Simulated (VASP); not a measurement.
Level of theory: LDA (Ceperley-Alder, Perdew-Zunger), VASP's LDA PAW potentials (set 64) (plane waves; VASP).

Input for VASP

### KPOINTS
```
Regular mesh
0
Gamma
 8 8 6
0 0 0
```

### INCAR
```
POTIM = 0.015
ENCUT = 530   # plane-wave cut-off (eV)
IBRION = 6
SIGMA = 0.1   # width (eV)
PREC = Accurate
LMAXMIX = 4
LWAVE = F
LASPH = T   # aspherical one-centre terms
ISMEAR = 1   # Methfessel-Paxton
LCHARG = F
NFREE = 2
SYSTEM = Te2Rh
LREAL = F
NELM = 100
ISIF = 3
ALGO = Normal   # blocked Davidson
EDIFF = 1E-7   # SCF stop (eV)
NSW = 1
```

### POSCAR
```
Te2Rh
1
    3.8869691442     0.0000000000     0.0000000000
   -1.9434845722     3.3662137623    -0.0000000000
    0.0000000000     0.0000000000     5.2195089386
Te Rh
2 1
Direct
  0.3333330000   0.6666670000   0.2586779138
  0.6666670000   0.3333330000   0.7413220862
  0.0000000000   0.0000000000   0.0000000000
```

POTCAR, in this order: Te Rh_pv (LDA.64 set). Program: vasp_std.

The resulting files:

VASP stops with an error: RE_READ_KPOINTS: the new IBZ does not contain all k-points of the original IBZ. ... try setting KBLOWUP=.FALSE. ... as a last resort: switch off symmetry ----> I REFUSE TO CONTINUE WITH THIS SICK JOB ... BYE!!! <----

The structure comes from a computed database's Te2Rh entry (P-3m1); how it stands against other phases isn't given here. It was relaxed first, which changed the volume by -8 %. The electron count is odd and the run is not spin-polarised, which forces a metal.
